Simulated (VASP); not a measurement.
# BiW (Fm-3m) in VASP: a series of runs

One crystal, BiW, is run at these levels: PBE; tasks: single point, relaxation of cell and atoms.

Program: VASP 6.6.1. These are calculated values, not measurements. Logs are shortened: lines on timing, memory, paths and dates and some standing lists are left out, and cuts for length are marked.

**1. The structure**

It takes space group Fm-3m (No. 225, cubic). Conventional cell: a = 5.719 Å, b = 5.719 Å, c = 5.719 Å, α = 90.00°, β = 90.00°, γ = 90.00°. Around Bi (site symmetry m-3m) lie 6 W at 2.86 Å. W (site symmetry m-3m) is surrounded by 6 Bi at 2.86 Å.

The cell comes from a database or a generator and needn't be the stable form of this composition.

**2. Single point, PBE**

Contents of INCAR:

```
  ALGO = Normal
  EDIFF = 1E-6
  ENCUT = 520
  GGA = PE
  ISIF = 2
  ISMEAR = 0
  LASPH = True
  LCHARG = False
  LREAL = False
  LWAVE = False
  NBANDS = 22
  NELM = 100
  PREC = Accurate
  SIGMA = 0.1
```

Contents of KPOINTS:

```
k-points
0
Gamma
  12 12 12
```

Contents of POSCAR:

```
BiW
1.0
    0.0000000000      2.8593776725      2.8593776725
    2.8593776725      0.0000000000      2.8593776725
    2.8593776725      2.8593776725      0.0000000000
Bi W
1 1
Direct
    0.5000000000      0.5000000000      0.5000000000
    0.0000000000      0.0000000000      0.0000000000
```

Potentials or basis: VASP PAW PBE potentials, release 64 (Bi_d, W_sv).

The run is started by

```
$ cat potpaw_PBE.64/Bi_d/POTCAR potpaw_PBE.64/W_sv/POTCAR > POTCAR
$ mpirun -np 1 vasp_std > vasp.out
```

OUTCAR:

```text
EDIFF = 1E-6
   ENCUT = 520
   GGA = PE
   ISIF = 2
   ISMEAR = 0
   LASPH = True
   LREAL = False
   NELM = 100
   PREC = Accurate

 ion  position               nearest neighbor table
   1  0.500  0.500  0.500-   2 2.86   2 2.86   2 2.86   2 2.86   2 2.86   2 2.86
   2  0.000  0.000  0.000-   1 2.86   1 2.86   1 2.86   1 2.86   1 2.86   1 2.86

  LATTYP: Found a face centered cubic cell.
 ALAT       =     5.7187553450

  Lattice vectors:

 A1 = (   0.0000000000,   2.8593776725,   2.8593776725)
 A2 = (   2.8593776725,   0.0000000000,   2.8593776725)
 A3 = (   2.8593776725,   2.8593776725,   0.0000000000)

Analysis of symmetry for initial positions (statically):
=====================================================================
 Subroutine PRICEL returns:
 Original cell was already a primitive cell.

 Routine SETGRP: Setting up the symmetry group for a
 face centered cubic supercell.

 Subroutine GETGRP returns: Found 48 space group operations
 (whereof 48 operations were pure point group operations)
 out of a pool of 48 trial point group operations.

The static configuration has the point symmetry O_h .

Analysis of symmetry for dynamics (positions and initial velocities):
=====================================================================
 Subroutine PRICEL returns:
 Original cell was already a primitive cell.

 Routine SETGRP: Setting up the symmetry group for a
 face centered cubic supercell.

 Subroutine GETGRP returns: Found 48 space group operations
 (whereof 48 operations were pure point group operations)
 out of a pool of 48 trial point group operations.

The dynamic configuration has the point symmetry O_h .

 Subroutine INISYM returns: Found 48 space group operations
 (whereof 48 operations are pure point group operations),
 and found     1 'primitive' translations

----------------------------------------------------------------------------------------

                                     Primitive cell

  volume of cell :      46.7568

  direct lattice vectors                    reciprocal lattice vectors
     0.000000000  2.859377672  2.859377672    -0.174863225  0.174863225  0.174863225
     2.859377672  0.000000000  2.859377672     0.174863225 -0.174863225  0.174863225
     2.859377672  2.859377672  0.000000000     0.174863225  0.174863225 -0.174863225

  length of vectors
     4.043770684  4.043770684  4.043770684     0.302871989  0.302871989  0.302871989

  position of ions in fractional coordinates (direct lattice)
     0.500000000  0.500000000  0.500000000
     0.000000000  0.000000000  0.000000000

  ion indices of the primitive-cell ions
   primitive index   ion index
                 1           1
                 2           2

----------------------------------------------------------------------------------------

 KPOINTS: k-points

Automatic generation of k-mesh.
 Grid dimensions read from file:
 generate k-points for:   12   12   12

 Generating k-lattice:

  Cartesian coordinates                     Fractional coordinates (reciprocal lattice)
    -0.014571935  0.014571935  0.014571935     0.083333333  0.000000000  0.000000000
     0.014571935 -0.014571935  0.014571935     0.000000000  0.083333333  0.000000000
     0.014571935  0.014571935 -0.014571935     0.000000000  0.000000000  0.083333333

  Length of vectors
     0.025239332  0.025239332  0.025239332

  Shift w.r.t. Gamma in fractional coordinates (k-lattice)
     0.000000000  0.000000000  0.000000000

 Subroutine IBZKPT returns following result:
 ===========================================

 Found     72 irreducible k-points:

 Following reciprocal coordinates:
            Coordinates               Weight
  0.000000  0.000000  0.000000      1.000000
  0.083333  0.000000  0.000000      8.000000
  0.166667  0.000000  0.000000      8.000000
  0.250000  0.000000  0.000000      8.000000
  0.333333  0.000000  0.000000      8.000000
  0.416667  0.000000  0.000000      8.000000
[... 16 lines left out ...]
  0.500000  0.166667  0.000000     24.000000
 -0.416667  0.166667  0.000000     24.000000
 [... further k-points ...]
   k-points           NKPTS =     72   k-points in BZ     NKDIM =     72   number of bands    NBANDS=     22
   number of dos      NEDOS =    301   number of ions     NIONS =      2
   total plane-waves  NPLWV =  27000
   dimension x,y,z NGX =    30 NGY =   30 NGZ =   30
   dimension x,y,z NGXF=    60 NGYF=   60 NGZF=   60
   ions per type =               1   1
   NGX,Y,Z   is equivalent  to a cutoff of  12.33, 12.33, 12.33 a.u.
   NGXF,Y,Z  is equivalent  to a cutoff of  24.67, 24.67, 24.67 a.u.
 SYSTEM =  unknown system
   PREC   = accura    normal or accurate (medium, high low for compatibility)
   ISTART =      0    job   : 0-new  1-cont  2-samecut
   ICHARG =      2    charge: 1-file 2-atom 10-const
   ISPIN  =      1    spin polarized calculation?
   LNONCOLLINEAR =      F non collinear calculations
   LSORBIT =      F    spin-orbit coupling
   LASPH  =      T    aspherical Exc in radial PAW
   ENCUT  =  520.0 eV  38.22 Ry    6.18 a.u.   7.52  7.52  7.52*2*pi/ulx,y,z
   NELM   =    100;   NELMIN=  2; NELMDL= -5     # of ELM steps
   EDIFF  = 0.1E-05   stopping-criterion for ELM
   LREAL  =      F    real-space projection
   EDIFFG = 0.1E-04   stopping-criterion for IOM
   NSW    =      0    number of steps for IOM
   IBRION =     -1    ionic relax: 0-MD 1-quasi-New 2-CG
   NFREE  =      0    steps in history (QN), initial steepest desc. (CG)
   ISIF   =      2    stress and relaxation
   ISYM   =      2    0-nonsym 1-usesym 2-fastsym
   POTIM  = 0.5000    time-step for ionic-motion
   TEBEG  =    0.0;   TEEND  =   0.0 temperature during run
   PSTRESS=    0.0 pullay stress
   NELECT =      29.0000    total number of electrons
   NUPDOWN=      -1.0000    fix difference up-down
   EMIN   =  10.00;   EMAX   =-10.00  energy-range for DOS
   EFERMI =   0.00;   METHOD = LEGACY
   ISMEAR =     0;   SIGMA  =   0.10  broadening in eV -4-tet -1-fermi 0-gaus
   EFERMI_NEDOS =   21; number of points for ismear=-14 and -15
   IALGO  =     38    algorithm
   IMIX   =      4    mixing-type and parameters
     AMIX     =   0.40;   BMIX     =  1.00
     AMIX_MAG =   1.60;   BMIX_MAG =  1.00
  volume/ion in A,a.u.               =      23.38       157.77
  Fermi-wavevector in a.u.,A,eV,Ry     =   1.396130  2.638304 26.520204  1.949180
  Thomas-Fermi vector in A             =   2.519515
   LORBIT       =      0    0 simple, 1 ext, 2 COOP (PROOUT), +10 PAW based schemes
   GGA     = PE    functional components
   LHFCALC =     F    Hartree Fock is set to
   AEXX    =    0.0000 exact exchange contribution
   IVDW    =     0    specifies the selected vdW correction
   LEPSILON=     F    determine dielectric tensor
   LRPA    =     F    only Hartree local field effects (RPA)
 non-spin polarized calculation
 Gauss-broadening in eV      SIGMA  =   0.10
  energy-cutoff  :      520.00
  volume of cell :       46.76
 maximum number of plane-waves:      1283
   NGX = 15   NGY = 15   NGZ = 15

 number of electron      28.9999992 magnetization

 Free energy of the ion-electron system (eV)
  ---------------------------------------------------
  ext. energy  EPLUGINS =         0.00000000
  ---------------------------------------------------
  free energy    TOTEN  =       -13.12053497 eV

  energy without entropy =      -13.09442509  energy(sigma->0) =      -13.10748003

 E-fermi :   9.2432     XC(G=0): -11.5033

 val. band max:        9.2415415782   @ k =   0.5000   0.0833   0.0000
 cond. band min:       9.2471969003   @ k =  -0.3333   0.3333   0.1667
 fundamental gap:      0.0056553221
 Fermi energy:         9.2431742795

 k-point     1 :       0.0000    0.0000    0.0000
  band No.  band energies     occupation
      1     -65.0267      2.00000
      2     -29.2570      2.00000
      3     -29.2570      2.00000
      4     -29.2570      2.00000
      5     -13.7782      2.00000
      6     -13.7782      2.00000
[... 14 lines left out ...]
     21      19.5449      0.00000
     22      19.5449      0.00000

 k-point     2 :       0.0833    0.0000    0.0000
  band No.  band energies     occupation
      1     -65.0267      2.00000
      2     -29.2591      2.00000
      3     -29.2576      2.00000
      4     -29.2576      2.00000
      5     -13.7748      2.00000
      6     -13.7748      2.00000
[... 14 lines left out ...]
     21      18.7726      0.00000
     22      19.2179      0.00000

 k-point     3 :       0.1667    0.0000    0.0000
  band No.  band energies     occupation
      1     -65.0266      2.00000
      2     -29.2647      2.00000
      3     -29.2592      2.00000
      4     -29.2592      2.00000
      5     -13.7658      2.00000
      6     -13.7658      2.00000
[... 14 lines left out ...]
     21      17.9359      0.00000
     22      18.4483      0.00000

 k-point     4 :       0.2500    0.0000    0.0000
  band No.  band energies     occupation
      1     -65.0264      2.00000
      2     -29.2724      2.00000
      3     -29.2613      2.00000
      4     -29.2613      2.00000
      5     -13.7538      2.00000
      6     -13.7538      2.00000
[... 14 lines left out ...]
     21      17.5318      0.00000
     22      17.5318      0.00000

 k-point     5 :       0.3333    0.0000    0.0000
  band No.  band energies     occupation
      1     -65.0263      2.00000
      2     -29.2800      2.00000
      3     -29.2634      2.00000
      4     -29.2634      2.00000
      5     -13.7421      2.00000
      6     -13.7421      2.00000
[... 417 lines left out ...]
 k-point    22 :       0.4167    0.1667    0.0000
  band No.  band energies     occupation
      1     -65.0262      2.00000
      2     -29.2811      2.00000
      3     -29.2665      2.00000
      4     -29.2649      2.00000
      5     -13.7460      2.00000
      6     -13.7436      2.00000
[... 14 lines left out ...]
     21      18.2006      0.00000
     22      19.1562      0.00000

 k-point    23 :       0.5000    0.1667    0.0000
  band No.  band energies     occupation
      1     -65.0261      2.00000
      2     -29.2840      2.00000
      3     -29.2682      2.00000
      4     -29.2660      2.00000
      5     -13.7436      2.00000
      6     -13.7360      2.00000
[... 14 lines left out ...]
     21      18.0394      0.00000
     22      19.6376      0.00000

 k-point    24 :      -0.4167    0.1667    0.0000
  band No.  band energies     occupation
      1     -65.0261      2.00000
      2     -29.2845      2.00000
      3     -29.2687      2.00000
      4     -29.2662      2.00000
      5     -13.7466      2.00000
      6     -13.7296      2.00000
[... 14 lines left out ...]
     21      17.7755      0.00000
     22      19.5592      0.00000

 [... further k-points ...]

------------------------ aborting loop because EDIFF is reached ----------------------------------------

  FORCE on cell =-STRESS in cart. coord.  units (eV):
  Direction    XX          YY          ZZ          XY          YZ          ZX
  --------------------------------------------------------------------------------------
  -------------------------------------------------------------------------------------
  Total        0.0197881      0.0197881      0.0197881     -0.0000000      0.0000000     -0.0000000
  in kB        0.6780617      0.6780617      0.6780617     -0.0000000      0.0000000     -0.0000000
  external PRESSURE =       0.6780617 kB  Pullay stress =       0.0000000 kB

 VOLUME and BASIS-vectors are now :
 -----------------------------------------------------------------------------
  energy-cutoff  :      520.00
  volume of cell :       46.76
      direct lattice vectors                 reciprocal lattice vectors
     0.000000000  2.859377672  2.859377672    -0.174863225  0.174863225  0.174863225
     2.859377672  0.000000000  2.859377672     0.174863225 -0.174863225  0.174863225
     2.859377672  2.859377672  0.000000000     0.174863225  0.174863225 -0.174863225

 POSITION                                       TOTAL-FORCE (eV/Angst)
 -----------------------------------------------------------------------------------
      2.85938      2.85938      2.85938         0.000000     -0.000000     -0.000000
      0.00000      0.00000      0.00000         0.000000      0.000000      0.000000
 -----------------------------------------------------------------------------------
    total drift:                                0.000000      0.000000      0.000000

  FREE ENERGIE OF THE ION-ELECTRON SYSTEM (eV)
  ---------------------------------------------------
  free  energy   TOTEN  =       -13.1205349747 eV

  energy  without entropy=      -13.0944250884  energy(sigma->0) =      -13.10748003
```

Run time: 37 s. Hardware: 1 thread of AMD EPYC 9R45 (Zen 5), shared host; peak memory 0.19 GiB.

What came out:

- Free energy: -13.1205 eV
- Pressure: 0.1 GPa
- Band gap on the k mesh: none (metal or under the smearing width)

Levels at points of the mesh, in eV from the Fermi level:
| k point | band 11 | band 12 | band 13 | band 14 | band 15 | band 16 | band 17 | band 18 | band 19 | band 20 |
| --- | --- | --- | --- | --- | --- | --- | --- | --- | --- | --- |
| (0.00, 0.00, 0.00) | -1.19 | -1.19 | -1.19 | -0.61 | -0.61 | 1.07 | 1.07 | 1.07 | 3.06 | 6.42 |
| (0.50, 0.00, 0.00) | -6.63 | -3.50 | -3.50 | -0.03 | -0.03 | 0.16 | 3.26 | 6.02 | 6.02 | 6.46 |
| (0.50, 0.50, 0.00) | -4.59 | -2.40 | -1.51 | -1.51 | 0.00 | 0.22 | 0.55 | 0.55 | 2.50 | 9.08 |

Caveat: spin-orbit coupling is left out, which moves the levels of the heavy elements.

(Continued in part 2 of 2.)
